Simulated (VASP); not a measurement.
Computed with PBE GGA, VASP's PBE PAW potentials (set 64) (plane waves; VASP).

VASP ran on this input.

### POSCAR
```
Tb
1.0
  1.8000000000  -3.1176910000   0.0000000000
  1.8000000000   3.1176910000   0.0000000000
  0.0000000000   0.0000000000   5.6900000000
Tb
2
Cart
  1.8000000000   1.0392324118   1.4225000000
  1.8000000000  -1.0392324118   4.2675000000
```

**KPOINTS**
```
Automatic mesh
0
Gamma
 11 11 6
0 0 0
```

**INCAR**
```
ALGO  =  Normal
EDIFF  =  1E-6
EDIFFG  =  -0.01
ENCUT  =  400
GGA  =  PE
IBRION  =  2
ISIF  =  3
ISMEAR  =  1
LASPH  =  .True.
LCHARG  =  .False.
LMAXMIX  =  6
LREAL  =  .False.
LWAVE  =  .False.
NELM  =  100
NSW  =  60
PREC  =  Accurate
SIGMA  =  0.1
SYSTEM  =  Tb
```

POTCAR, in this order: Tb_3 (PBE.64 set). Program: vasp_std.

The run wrote:

OSZICAR:
```
       N       E                     dE             d eps       ncg     rms          rms(c)
DAV:   1     0.375759624854E+02    0.37576E+02   -0.78257E+03  1664   0.102E+03
DAV:   2    -0.728353386256E+01   -0.44859E+02   -0.43764E+02  1809   0.231E+02
DAV:   3    -0.906634877225E+01   -0.17828E+01   -0.15918E+01  2276   0.281E+01
DAV:   4    -0.910461716849E+01   -0.38268E-01   -0.37794E-01  1873   0.417E+00
DAV:   5    -0.910576805641E+01   -0.11509E-02   -0.11499E-02  2440   0.557E-01    0.236E+01
DAV:   6    -0.910733072714E+01   -0.15627E-02   -0.21720E-02  1933   0.124E+00    0.141E+01
DAV:   7    -0.911604541225E+01   -0.87147E-02   -0.39952E-02  1924   0.169E+00    0.220E-01
DAV:   8    -0.911572301181E+01    0.32240E-03   -0.21908E-03  1894   0.379E-01    0.593E-02
DAV:   9    -0.911572968036E+01   -0.66686E-05   -0.21533E-04  2044   0.116E-01    0.317E-02
DAV:  10    -0.911572341072E+01    0.62696E-05   -0.34167E-05  1889   0.432E-02    0.408E-02
DAV:  11    -0.911572437624E+01   -0.96551E-06   -0.49972E-06  1829   0.168E-02
   1 F= -.91157244E+01 E0= -.91159171E+01  d E =-.911572E+01
       N       E                     dE             d eps       ncg     rms          rms(c)
DAV:   1    -0.913648200151E+01   -0.20759E-01   -0.43594E-01  1664   0.521E+00    0.763E-01
DAV:   2    -0.912394652693E+01    0.12535E-01   -0.24965E-02  1714   0.133E+00    0.362E-01
DAV:   3    -0.911857067599E+01    0.53759E-02   -0.10287E-02  1884   0.779E-01    0.126E-01
DAV:   4    -0.911827324703E+01    0.29743E-03   -0.13652E-03  2183   0.307E-01    0.795E-02
DAV:   5    -0.911826508919E+01    0.81578E-05   -0.84270E-05  1919   0.632E-02    0.970E-03
DAV:   6    -0.911826454823E+01    0.54096E-06   -0.43779E-06  2039   0.151E-02
   2 F= -.91182645E+01 E0= -.91184719E+01  d E =-.254017E-02
       N       E                     dE             d eps       ncg     rms          rms(c)
DAV:   1    -0.911862964292E+01   -0.36455E-03   -0.81452E-03  1664   0.710E-01    0.103E-01
DAV:   2    -0.911839158833E+01    0.23805E-03   -0.46346E-04  1704   0.181E-01    0.502E-02
DAV:   3    -0.911829102215E+01    0.10057E-03   -0.19720E-04  1889   0.108E-01    0.176E-02
DAV:   4    -0.911828532406E+01    0.56981E-05   -0.24970E-05  2172   0.415E-02    0.111E-02
DAV:   5    -0.911828389659E+01    0.14275E-05   -0.15500E-06  1370   0.871E-03    0.125E-03
DAV:   6    -0.911828389543E+01    0.11637E-08   -0.95164E-08   852   0.232E-03
   3 F= -.91182839E+01 E0= -.91185073E+01  d E =-.255952E-02
       N       E                     dE             d eps       ncg     rms          rms(c)
DAV:   1    -0.912074906956E+01   -0.24652E-02   -0.95072E-02  1664   0.227E+00    0.211E-01
DAV:   2    -0.911952733146E+01    0.12217E-02   -0.16254E-03  1954   0.347E-01    0.130E-01
DAV:   3    -0.911895824546E+01    0.56909E-03   -0.78105E-04  2039   0.222E-01    0.626E-02
DAV:   4    -0.911896393636E+01   -0.56909E-05   -0.11938E-04  2167   0.813E-02    0.351E-02
DAV:   5    -0.911896594938E+01   -0.20130E-05   -0.29021E-06  1486   0.135E-02    0.830E-03
DAV:   6    -0.911896555102E+01    0.39836E-06   -0.21260E-07   902   0.377E-03
   4 F= -.91189656E+01 E0= -.91192413E+01  d E =-.681656E-03
       N       E                     dE             d eps       ncg     rms          rms(c)
DAV:   1    -0.912072359921E+01   -0.17576E-02   -0.81536E-02  1664   0.211E+00    0.195E-01
DAV:   2    -0.911968638824E+01    0.10372E-02   -0.13912E-03  1959   0.320E-01    0.120E-01
DAV:   3    -0.911919855484E+01    0.48783E-03   -0.68222E-04  2047   0.208E-01    0.541E-02
DAV:   4    -0.911920439109E+01   -0.58363E-05   -0.10164E-04  2123   0.749E-02    0.317E-02
DAV:   5    -0.911920627093E+01   -0.18798E-05   -0.25002E-06  1402   0.126E-02    0.774E-03
DAV:   6    -0.911920588655E+01    0.38438E-06   -0.21390E-07   892   0.384E-03
   5 F= -.91192059E+01 E0= -.91195953E+01  d E =-.921991E-03
```

**OUTCAR**
```
------------------------ aborting loop because EDIFF is reached ----------------------------------------
  FORCE on cell =-STRESS in cart. coord.  units (eV):
  Direction    XX          YY          ZZ          XY          YZ          ZX
  --------------------------------------------------------------------------------------
  Total        0.0002274      0.0002274     -0.0099834      0.0000000      0.0000000      0.0000000
  in kB        0.0056120      0.0056120     -0.2463863      0.0000000      0.0000000      0.0000000
  external PRESSURE =      -0.0783874 kB  Pullay stress =       0.0000000 kB
  volume of cell :       64.92
      direct lattice vectors                 reciprocal lattice vectors
     1.821723698 -3.155317533 -0.000000000     0.274465332 -0.158462657  0.000000000
     1.821723698  3.155317533  0.000000000     0.274465332  0.158462657  0.000000000
    -0.000000000 -0.000000000  5.646966145    -0.000000000 -0.000000000  0.177086240
 POSITION                                       TOTAL-FORCE (eV/Angst)
 -----------------------------------------------------------------------------------
      1.82172      1.05177      1.41174         0.000000      0.000000      0.000000
      1.82172     -1.05177      4.23522        -0.000000     -0.000000     -0.000000
 -----------------------------------------------------------------------------------
    total drift:                                0.000004      0.000111     -0.000011
  FREE ENERGIE OF THE ION-ELECTRON SYSTEM (eV)
  ---------------------------------------------------
  free  energy   TOTEN  =        -9.1192058865 eV

  energy  without entropy=       -9.1203740579  energy(sigma->0) =       -9.11959528

 reached required accuracy - stopping structural energy minimisation
```
(Selected blocks of OUTCAR.)

### CONTCAR
```
Tb
   1.00000000000000
     1.8217236982859040   -3.1553175327049110   -0.0000000000000000
     1.8217236982859040    3.1553175327049110    0.0000000000000000
    -0.0000000000000000   -0.0000000000000000    5.6469661448219686
  Tb
     2
Direct
     0.3333330000000032    0.6666669999999968    0.2500000000000000
     0.6666669999999968    0.3333330000000032    0.7500000000000000
```

### OUTCAR
```
 val. band max:        3.2133214487   @ k =   0.4545   0.0000   0.5000

 cond. band min:       3.2235328003   @ k =   0.2727   0.0909   0.0000


 Fermi energy:         3.2155429457

 k-point     1 :       0.0000    0.0000    0.0000
  band No.  band energies     occupation
      1     -19.8163      2.00000
      2     -19.2259      2.00000
      3     -19.2259      2.00000
      4     -19.1058      2.00000
      5     -19.1058      2.00000
      6     -19.0459      2.00000
      7      -1.7369      2.00000
      8       1.0761      2.00000
      9       4.6155     -0.00000
     10       4.8856     -0.00000
     11       4.8856     -0.00000
     12       5.3472      0.00000
     13       5.6008      0.00000

 k-point     2 :       0.0909   -0.0000    0.0000
  band No.  band energies     occupation
      1     -19.7979      2.00000
      2     -19.2620      2.00000
      3     -19.2385      2.00000
      4     -19.1444      2.00000
      5     -19.1102      2.00000
      6     -19.0553      2.00000
      7      -1.5432      2.00000
      8       1.2597      2.00000
      9       4.3455     -0.00000
     10       4.4543     -0.00000
     11       5.0699     -0.00000
     12       5.3822      0.00000
     13       5.6721      0.00000

 k-point     3 :       0.1818    0.0000    0.0000
  band No.  band energies     occupation
      1     -19.7458      2.00000
      2     -19.3593      2.00000
      3     -19.2712      2.00000
      4     -19.2446      2.00000
      5     -19.1230      2.00000
      6     -19.0832      2.00000
      7      -0.9971      2.00000
      8       1.7290      2.00000
      9       3.7147     -0.00000
     10       3.8263     -0.00000
     11       4.9378     -0.00000
     12       5.4236      0.00000
     13       5.4323      0.00000

 k-point     4 :       0.2727   -0.0000    0.0000
  band No.  band energies     occupation
      1     -19.6684      2.00000
      2     -19.4870      2.00000
      3     -19.3690      2.00000
...
```

The 4f electrons are frozen in the core of the lanthanide potential, so 4f levels and their magnetism are missing. The run isn't spin-polarised, and it gives a metal.

The solid is elemental Tb in the hcp structure. This run relaxes it. Symmetry was kept, so distortions that lower it aren't found.
